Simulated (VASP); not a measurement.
Input of a VASP 6.6.1 run:

File INCAR:

```
SYSTEM = GaAsCl2
PREC = Accurate
ENCUT = 520
EDIFF = 1E-6
ISMEAR = 0
SIGMA = 0.02
LREAL = .False.
LASPH = .True.
NELM = 100
ALGO = Fast
ISIF = 2
LWAVE = .False.
LCHARG = .False.
LDIPOL = .True.
IDIPOL = 3
DIPOL = 0.5 0.5 0.467
GGA = PE
IVDW = 12
NBANDS = 24
```

KPOINTS

```
regular mesh
0
Gamma
  9 9 1
  0 0 0
```

POSCAR

```
GaAsCl2
1.0
    4.1163010592      0.0000000000      0.0000000000
   -2.0581505296      3.5648212869      0.0000000000
    0.0000000000      0.0000000000     34.3066666624
Ga As Cl
1 1 2
Direct
    0.3333333333      0.6666666667      0.4775553589
    0.6666666667      0.3333333333      0.4561110611
    0.3333333333      0.6666666667      0.5404099127
    0.6666666667      0.3333333333      0.3923247557
```

Potentials or basis: VASP PAW PBE potentials, release 64 (Ga_d, As, Cl).

The run is started by

```bash
$ cat potpaw_PBE.64/Ga_d/POTCAR potpaw_PBE.64/As/POTCAR potpaw_PBE.64/Cl/POTCAR > POTCAR
$ mpirun -np 1 vasp_std > vasp.out
```

(1) Predict the largest force.

(2) What does it give for the dispersion energy per atom?

(3) What does it give for the band gap on the k mesh?

## Answers

(1) 0.036 eV/Å.

(2) -0.162 eV.

(3) 0.95 eV, direct.

The PBE+D3(BJ) single point behind this (4 atoms in its input) needed 6.6 min on one MPI rank of Intel Xeon Platinum 8488C (Sapphire Rapids). The host was shared with other jobs, which can slow a run.
